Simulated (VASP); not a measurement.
Computed with LDA (Ceperley-Alder, Perdew-Zunger), VASP's LDA PAW potentials (set 64) (plane waves; VASP).

VASP ran on this input.

### POSCAR
```
HgO
1.0
  3.5003678179   0.0000000000   0.0000000000
 -1.7501839089   3.0314072950   0.0000000000
  0.0000000000   0.0000000000   8.6993488945
Hg O
3 3
Direct
  0.2576071584   0.2576071584   0.5000000000
  0.7423928416   0.0000000000   0.8333330000
  1.0000000000   0.7423928416   0.1666670000
  0.5212457462   0.5212457462   0.0000000000
  0.4787542538   0.0000000000   0.3333330000
  0.0000000000   0.4787542538   0.6666670000
```

### INCAR
```
# general
SYSTEM =HgO
PREC   =Accurate
ENCUT  =520
LREAL  =.FALSE.
LASPH  =.TRUE.

# electronic loop
EDIFF  =1E-6
NELM   =100
ALGO   =Normal
LMAXMIX=6

# smearing
ISMEAR =0
SIGMA  =0.05

# ions
IBRION =2
NSW    =60
ISIF   =3
EDIFFG =-0.02

# output
LWAVE  =.FALSE.
LCHARG =.FALSE.
```

**KPOINTS**
```
Automatic mesh
0
Gamma
7 7 3
0 0 0
```

POTCAR, in this order: Hg O (LDA.64 set). Program: vasp_std.

Question: What will the output report for the number of irreducible k-points (NKPTS), number of bands (NBANDS), largest plane-wave count, number of space-group operations, FFT grid (NGX, NGY, NGZ)?

Answer: 
The number of irreducible k-points (NKPTS) comes out as 20 and the number of bands (NBANDS) is 32. The largest plane-wave count comes out as 2529, the number of space-group operations is 6 and the FFT grid (NGX, NGY, NGZ) is 28 × 28 × 70.

The structure comes from a computed database's HgO entry (P3_121); how it stands against other phases isn't given here. This run relaxes it. Symmetry was kept, so distortions that lower it aren't found. The start is the result of an earlier pass.
